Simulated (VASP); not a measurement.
Output of a VASP run:

File OSZICAR:
```
       N       E                     dE             d eps       ncg     rms          rms(c)
DAV:   1     0.707343562905E+02    0.70734E+02   -0.78719E+03  2624   0.148E+03
DAV:   2    -0.229649677419E+01   -0.73031E+02   -0.71025E+02  2825   0.278E+02
DAV:   3    -0.720754122160E+01   -0.49110E+01   -0.48352E+01  3235   0.668E+01
DAV:   4    -0.729384876539E+01   -0.86308E-01   -0.86252E-01  2982   0.100E+01
DAV:   5    -0.729619171427E+01   -0.23429E-02   -0.23429E-02  3383   0.141E+00    0.340E+00
DAV:   6    -0.724626835403E+01    0.49923E-01   -0.76171E-02  3580   0.501E+00    0.207E+00
DAV:   7    -0.723069513654E+01    0.15573E-01   -0.50455E-02  2980   0.212E+00    0.367E-01
DAV:   8    -0.723163851145E+01   -0.94337E-03   -0.51256E-03  3137   0.102E+00    0.941E-02
DAV:   9    -0.723211827212E+01   -0.47976E-03   -0.81062E-04  2818   0.255E-01    0.396E-02
DAV:  10    -0.723213320957E+01   -0.14937E-04   -0.36530E-05  3247   0.479E-02    0.106E-02
DAV:  11    -0.723216051130E+01   -0.27302E-04   -0.40123E-05  2740   0.481E-02    0.476E-03
DAV:  12    -0.723216117950E+01   -0.66820E-06   -0.10761E-06  2615   0.101E-02
   1 F= -.72321612E+01 E0= -.72320899E+01  d E =-.142657E-03
```

### OUTCAR
```
------------------------ aborting loop because EDIFF is reached ----------------------------------------
  FORCE on cell =-STRESS in cart. coord.  units (eV):
  Direction    XX          YY          ZZ          XY          YZ          ZX
  --------------------------------------------------------------------------------------
  Total        1.6137021      2.0006565      1.8372933      0.0000000     -0.8904265      0.0000000
  in kB       47.3100429     58.6546572     53.8652223      0.0000000    -26.1052611      0.0000000
  external PRESSURE =      53.2766408 kB  Pullay stress =       0.0000000 kB
  volume of cell :       54.65
      direct lattice vectors                 reciprocal lattice vectors
     0.000000000  2.980680000  3.016456000    -0.164524936  0.167746957  0.165757432
     3.039053000  0.000000000  3.016456000     0.164524936 -0.167746957  0.165757432
     3.039053000  2.980680000  0.000000000     0.164524936  0.167746957 -0.165757432
  FREE ENERGIE OF THE ION-ELECTRON SYSTEM (eV)
  ---------------------------------------------------
  free  energy   TOTEN  =        -7.2321611795 eV

  energy  without entropy=       -7.2320185229  energy(sigma->0) =       -7.23208985
```
(Selected blocks of OUTCAR.)

POSCAR:
```
GaSb
1
    0.0000000000     2.9806800000     3.0164560000
    3.0390530000     0.0000000000     3.0164560000
    3.0390530000     2.9806800000     0.0000000000
Ga Sb
1 1
Direct
  0.0000000000   0.0000000000   0.0000000000
  0.2341740000   0.2658260000   0.2658260000
```

Problem. Write an INCAR and KPOINTS that could have produced this output.

Solution. This is not unique; one that fits is the input of the run itself, PBE GGA, plane waves, VASP's PBE PAW potentials (set 64).

KPOINTS:
```
Automatic mesh
0
gamma
  7 7 7
0 0 0
```

INCAR:
```
SYSTEM = GaSb
PREC = Accurate
ENCUT = 400
EDIFF = 1E-6
NELM = 100
ALGO = Normal
LREAL = .FALSE.
LASPH = .TRUE.
ISMEAR = 0
SIGMA = 0.05
GGA = PE
LMAXMIX = 4
LWAVE = .FALSE.
LCHARG = .FALSE.
ISIF = 2
```

POTCAR, in this order: Ga_d Sb (PBE.64 set). Program: vasp_std.

The compound is GaSb in the zinc blende structure. The cell was not relaxed at this level, atoms are displaced from their ideal sites.
